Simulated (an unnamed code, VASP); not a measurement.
# Hf15Cu (Hf(0001)-(2x2)-Cu surface alloy): VASP beside the unnamed code

One calculation is typed for both programs; each brings its own data sets. How far apart do they land? The cell is taken from a series of runs on this material, whose earlier steps may have relaxed, scaled, displaced or heated it; both programs get it as it stands.

Method: plane waves, with VASP 6.6.1 beside it; RPBE, in the unnamed code.

## 1. The starting structure

The cell holds 16 atoms: 15 Hf and 1 Cu. Its edges and angles: a = 6.400 Å, b = 6.400 Å, c = 24.894 Å, α = 90.0°, β = 90.0°, γ = 60.0°. Vacuum lies along c.

## 2. VASP: single point, RPBE

A single point takes one fixed geometry, so differences don't come from the geometry; what else differs is listed under the comparison.

Lines of VASP's logs that name or quote its potential files are left out.

INCAR

```
SYSTEM = Hf15Cu
PREC = Accurate
ENCUT = 520
EDIFF = 1E-06
NELM = 120
ISMEAR = -1
SIGMA = 0.05
LREAL = .FALSE.
ALGO = Normal
GGA = RP
NBANDS = 99
LASPH = .TRUE.
LORBIT = 11
LWAVE = .FALSE.
LCHARG = .FALSE.
ISIF = 2
LDIPOL = .TRUE.
IDIPOL = 3
DIPOL = 0.5 0.5 0.494
LVHAR = .TRUE.
GGA_COMPAT = .FALSE.
NELMDL = -8
KPAR = 4
```

POSCAR

```
Hf15Cu
1.0
    6.4000000000      0.0000000000      0.0000000000
    3.2000000000      5.5425625842      0.0000000000
    0.0000000000      0.0000000000     24.8936000000
Hf Cu
15 1
Direct
    0.3333333333      0.3333333333      0.3414532249
    0.3333333333      0.8333333333      0.3414532249
    0.8333333333      0.3333333333      0.3414532249
    0.8333333333      0.8333333333      0.3414532249
    0.0000000000      1.0000000000      0.4431339782
    0.0000000000      0.5000000000      0.4431339782
    0.5000000000      1.0000000000      0.4431339782
    0.5000000000      0.5000000000      0.4431339782
    0.3344735716      0.3344735716      0.5486613154
    0.3344735716      0.8310528568      0.5486613154
    0.8310528568      0.3344735716      0.5486613154
    0.8333333333      0.8333333333      0.5458633563
    0.9966141901      0.9966141901      0.6428003142
    0.9966141901      0.5067716198      0.6428003142
    0.5067716198      0.9966141901      0.6428003142
    0.5000000000      0.5000000000      0.6361162386
```

KPOINTS

```
Automatic mesh
0
Gamma
12 12 1
0 0 0
```

The projector-augmented-wave data sets are Hf_pv and Cu (PBE family, release 64).

Command:

```console
$ mpirun -np 4 vasp_std
```

Numbers of over 12 decimals in the logs are rounded to 6 here.

Log:

```text
[banner, memory and clock lines left out]
running    4 mpi-ranks, on    1 nodes
 distrk:  each k-point on    1 cores,    4 groups
 distr:  one band on    1 cores,    1 groups

 POSCAR found type information on POSCAR HfCu
 POSCAR found :  2 types and      16 ions
|                                                                             |
|               ----> ADVICE to this user running VASP <----                  |
|                                                                             |
|     You enforced a specific xc type in the INCAR file but a different       |
|     [... a line on the potential file left out ...]
|     I HOPE YOU KNOW WHAT YOU ARE DOING!                                     |
|                                                                             |

 LDA part: xc-table for (Slater+PW92), standard interpolation
 POSCAR, INCAR and KPOINTS ok, starting setup
 FFT: planning ... GRIDC
 FFT: planning ... GRID_SOFT
 FFT: planning ... GRID
 WAVECAR not read
 entering main loop
       N       E                     dE             d eps       ncg     rms          rms(c)
DAV:   1     0.864184357495E+03    0.86418E+03   -0.84113E+04  5354   0.138E+03
DAV:   2    -0.579922315241E+02   -0.92218E+03   -0.87538E+03  4238   0.351E+02
DAV:   3    -0.143790546991E+03   -0.85798E+02   -0.79917E+02  4844   0.827E+01
DAV:   4    -0.151620653750E+03   -0.78301E+01   -0.74522E+01  6236   0.236E+01
DAV:   5    -0.152102545672E+03   -0.48189E+00   -0.46837E+00  5412   0.366E+00
DAV:   6    -0.152150906479E+03   -0.48361E-01   -0.47564E-01  6396   0.113E+00
DAV:   7    -0.152154806599E+03   -0.39001E-02   -0.38608E-02  5244   0.233E-01
DAV:   8    -0.152155308127E+03   -0.50153E-03   -0.49739E-03  4828   0.746E-02    0.179E+02
DAV:   9    -0.170713690149E+03   -0.18558E+02   -0.24390E+02  5532   0.160E+02    0.100E+02
DAV:  10    -0.192331472850E+03   -0.21618E+02   -0.46764E+02  5384   0.481E+01    0.125E+02
DAV:  11    -0.212937843896E+03   -0.20606E+02   -0.45846E+02  5620   0.189E+02    0.844E+01
DAV:  12    -0.189814262439E+03    0.23124E+02   -0.70188E+02  5436   0.410E+01    0.753E+01
DAV:  13    -0.147417159316E+03    0.42397E+02   -0.15612E+02  5036   0.280E+01    0.402E+01
DAV:  14    -0.148993541190E+03   -0.15764E+01   -0.23747E+01  5300   0.104E+01    0.399E+01
[...]
DAV:  45    -0.138500951892E+03   -0.98002E-05   -0.10976E-05  4108   0.112E-02    0.388E-02
DAV:  46    -0.138500957628E+03   -0.57361E-05   -0.15174E-06  3084   0.129E-02    0.347E-02
DAV:  47    -0.138500964171E+03   -0.65425E-05   -0.66365E-06  4060   0.223E-02    0.287E-02
DAV:  48    -0.138500965836E+03   -0.16658E-05   -0.17532E-06  3108   0.611E-03    0.175E-02
DAV:  49    -0.138500967428E+03   -0.15914E-05   -0.75269E-07  2524   0.738E-03    0.988E-03
DAV:  50    -0.138500969057E+03   -0.16294E-05   -0.71679E-07  2596   0.602E-03    0.335E-03
DAV:  51    -0.138500970414E+03   -0.13566E-05   -0.59151E-07  2404   0.478E-03    0.509E-03
DAV:  52    -0.138500971062E+03   -0.64767E-06   -0.37657E-07  2212   0.279E-03
   1 F= -.13850097E+03 E0= -.13840489E+03  d E =-.192154E+00
```

OUTCAR, selected parts (step 2):

```text
ion  position               nearest neighbor table
   1  0.333  0.333  0.341-   7 3.13   6 3.13   8 3.13   2 3.20   2 3.20   4 3.20   4 3.20   3 3.20
                             3 3.20
   2  0.333  0.833  0.341-   8 3.13   5 3.13   7 3.13   1 3.20   1 3.20   3 3.20   3 3.20   4 3.20
                             4 3.20
   3  0.833  0.333  0.341-   5 3.13   8 3.13   6 3.13   4 3.20   2 3.20   4 3.20   2 3.20   1 3.20
                             1 3.20
   4  0.833  0.833  0.341-   6 3.13   7 3.13   5 3.13   3 3.20   1 3.20   3 3.20   1 3.20   2 3.20
                             2 3.20
   5  0.000  0.000  0.443-   3 3.13   2 3.13   4 3.13  12 3.15   6 3.20   6 3.20   8 3.20   8 3.20
                             7 3.20   7 3.20  11 3.22  10 3.22
   6  0.000  0.500  0.443-   4 3.13   1 3.13   3 3.13  12 3.15   5 3.20   5 3.20   7 3.20   7 3.20
                             8 3.20   8 3.20  11 3.22   9 3.22
   7  0.500  0.000  0.443-   1 3.13   4 3.13   2 3.13  12 3.15   8 3.20   6 3.20   8 3.20   6 3.20
                             5 3.20   5 3.20   9 3.22  10 3.22
   8  0.500  0.500  0.443-   2 3.13   3 3.13   1 3.13   7 3.20   5 3.20   7 3.20   5 3.20   6 3.20
                             6 3.20  10 3.20   9 3.20  11 3.20
   9  0.334  0.334  0.549-  16 2.85  15 3.00  14 3.00  10 3.18  11 3.18  12 3.20  12 3.20   8 3.20
                             7 3.22   6 3.22  10 3.22  11 3.22
  10  0.334  0.831  0.549-  16 2.85  15 3.00  13 3.00  11 3.18   9 3.18  12 3.20  12 3.20   8 3.20
                             5 3.22   7 3.22  11 3.22   9 3.22
  11  0.831  0.334  0.549-  16 2.85  13 3.00  14 3.00  10 3.18   9 3.18  12 3.20  12 3.20   8 3.20
                             5 3.22   6 3.22  10 3.22   9 3.22
  12  0.833  0.833  0.546-  14 3.02  15 3.02  13 3.02   6 3.15   7 3.15   5 3.15  11 3.20  10 3.20
                             9 3.20   9 3.20  11 3.20  10 3.20
  13  0.997  0.997  0.643-  11 3.00  10 3.00  12 3.02  14 3.13  15 3.13  16 3.20  16 3.20  14 3.27
                            15 3.27
  14  0.997  0.507  0.643-  11 3.00   9 3.00  12 3.02  13 3.13  15 3.13  16 3.20  16 3.20  15 3.27
                            13 3.27
  15  0.507  0.997  0.643-   9 3.00  10 3.00  12 3.02  14 3.13  13 3.13  16 3.20  16 3.20  14 3.27
                            13 3.27
  16  0.500  0.500  0.636-  10 2.85   9 2.85  11 2.85  13 3.20  15 3.20  15 3.20  13 3.20  14 3.20
                            14 3.20

  LATTYP: Found a hexagonal cell.
 ALAT       =     6.4000000000
 C/A-ratio  =     3.8896250000

 Subroutine GETGRP returns: Found  6 space group operations
 (whereof  2 operations were pure point group operations)

The static configuration has the point symmetry C_1h.
 The point group associated with its full space group is C_3v.

 Found     19 irreducible k-points:

   k-points           NKPTS =     19   k-points in BZ     NKDIM =     19   number of bands    NBANDS=     99

   dimension x,y,z NGX =    48 NGY =   48 NGZ =  192
   dimension x,y,z NGXF=    96 NGYF=   96 NGZF=  384

   ENCUT  =  520.0 eV  38.22 Ry    6.18 a.u.  11.90 11.90 46.29*2*pi/ulx,y,z

   NELECT =     161.0000    total number of electrons

 k-points in reciprocal lattice and weights: Automatic mesh
   0.00000000  0.00000000  0.00000000       0.007
   0.08333333  0.00000000  0.00000000       0.042
   0.16666667 -0.00000000  0.00000000       0.042
   0.25000000 -0.00000000  0.00000000       0.042
   0.33333333 -0.00000000  0.00000000       0.042
   0.41666667  0.00000000  0.00000000       0.042
   0.50000000 -0.00000000  0.00000000       0.021
   0.16666667  0.08333333  0.00000000       0.042
   0.25000000  0.08333333  0.00000000       0.083
[...]
-0.41666667  0.25000000  0.00000000       0.083
  -0.33333333  0.33333333  0.00000000       0.014

 dipolmoment           0.000000      0.000000     -0.102395 electrons x Angstroem

 average (electrostatic) potential at core
       1 -43.1655       2 -43.1655       3 -43.1655       4 -43.1940       5 -42.7247
       6 -42.7247       7 -42.7247       8 -42.7514       9 -42.6806      10 -42.6806
      11 -42.6806      12 -42.4740      13 -43.1783      14 -43.1783      15 -43.1783
      16 -71.6112

 E-fermi :  -0.3365

 k-point     1 :       0.0000    0.0000    0.0000
  band No.  band energies     occupation
    ...
     72      -1.2278      2.00000
     73      -1.2278      2.00000
     74      -1.0111      2.00000
     75      -1.0111      2.00000
     76      -0.4151      1.65589
     77      -0.2712      0.42662
     78      -0.1155      0.02379
     79      -0.0447      0.00583
     80      -0.0447      0.00583
     81       0.1064      0.00028
    ...

 k-point     2 :       0.0833    0.0000    0.0000
  band No.  band energies     occupation
    ...
     72      -1.2353      2.00000
     73      -1.1957      2.00000
     74      -1.0120      2.00000
     75      -0.9793      1.99999
     76      -0.4207      1.68692
     77      -0.2758      0.45791
     78      -0.1394      0.03806
     79      -0.0627      0.00833
     80      -0.0556      0.00724
     81       0.0713      0.00057
    ...

 k-point     3 :       0.1667   -0.0000    0.0000
  band No.  band energies     occupation
    ...
     73      -1.1556      2.00000
     74      -1.0093      2.00000
     75      -0.9014      1.99998
     76      -0.4550      1.82904
     77      -0.3147      0.78524
     78      -0.2052      0.13503
     79      -0.1139      0.02302
     80      -0.0998      0.01743
     81      -0.0258      0.00399
     82       0.0731      0.00055
    ...

  Total       -5.3742418     -5.3742418     -3.1146609      0.0000000      0.0000000      0.0000000
  in kB       -9.7510076     -9.7510076     -5.6512312      0.0000000      0.0000000      0.0000000
  external PRESSURE =      -8.3844155 kB  Pullay stress =       0.0000000 kB

  energy-cutoff  :      520.00
  volume of cell :      883.04
      direct lattice vectors                 reciprocal lattice vectors
     6.400000000  0.000000000  0.000000000     0.156250000 -0.090210980  0.000000000
     3.200000000  5.542562584  0.000000000     0.000000000  0.180421959  0.000000000
     0.000000000  0.000000000 24.893600000     0.000000000  0.000000000  0.040170968

 POSITION                                       TOTAL-FORCE (eV/Angst)
 -----------------------------------------------------------------------------------
      3.20000      1.84752      8.50000        -0.019675     -0.011360      0.554401
      4.80000      4.61880      8.50000         0.000000      0.022719      0.554401
      6.40000      1.84752      8.50000         0.019675     -0.011360      0.554401
      8.00000      4.61880      8.50000         0.000000      0.000000      0.585543
      0.00000      0.00000     11.03120         0.060541      0.034953     -0.919057
      1.60000      2.77128     11.03120         0.000000     -0.069907     -0.919057
      3.20000      0.00000     11.03120        -0.060541      0.034953     -0.919057
      4.80000      2.77128     11.03120         0.000000      0.000000     -0.041887
      3.21095      1.85384     13.65816         0.014613      0.008437     -0.004225
      4.80000      4.60616     13.65816         0.000000     -0.016874     -0.004225
      6.38905      1.85384     13.65816        -0.014613      0.008437     -0.004225
      8.00000      4.61880     13.58850         0.000000      0.000000      0.026624
      9.56750      5.52380     16.00161         0.022106      0.012763      0.123369
      8.00000      2.80881     16.00161         0.000000     -0.025525      0.123369
      6.43250      5.52380     16.00161        -0.022106      0.012763      0.123369
      4.80000      2.77128     15.83522         0.000000     -0.000000      0.166256
 -----------------------------------------------------------------------------------
    total drift:                                0.000001      0.000001      0.000342

  FREE ENERGIE OF THE ION-ELECTRON SYSTEM (eV)
  ---------------------------------------------------
  free  energy   TOTEN  =      -138.5009710615 eV

  energy  without entropy=     -138.3088174131  energy(sigma->0) =     -138.40489424

 vacuum level on the upper side and lower side of the slab         3.450         3.972

 total charge
# of ion       s       p       d       tot
------------------------------------------
    1        0.409   6.259   1.477   8.145
    2        0.409   6.259   1.477   8.145
    3        0.409   6.259   1.477   8.145
    4        0.410   6.260   1.473   8.144
    5        0.390   6.385   1.509   8.283
    6        0.390   6.385   1.509   8.283
    7        0.390   6.385   1.509   8.283
    8        0.389   6.375   1.502   8.266
    9        0.391   6.382   1.533   8.305
   10        0.391   6.382   1.533   8.305
   11        0.391   6.382   1.533   8.305
   12        0.401   6.422   1.557   8.379
   13        0.417   6.220   1.513   8.150
   14        0.417   6.220   1.513   8.150
   15        0.417   6.220   1.513   8.150
   16        0.465   0.248   9.142   9.855
--------------------------------------------------
tot          6.485  95.042  31.770 133.296

[... 3 further parts left out ...]
```

This run has no spin polarisation. Its electron count is odd, so without a moment it is a metal by construction. Harder data sets than Hf_pv exist (the GW ones), and pressures, volumes and forces can shift noticeably with them.

[end of part 1 of 2]

[Lines on the potential files, build, host, timing and source positions are cut from VASP's logs without a mark.]

[Logs are printed without paths, hosts, clocks, repeated set-up lines and the standing remarks that a program may print on its own settings, such as how far it seeks lower states.]

[Hosts, paths, dates, database ids (printed as entryN), source tags and the programs' standing remarks are cut or masked in the printed files.]

[VASP runs that did not converge can be left out without a line of their own.]
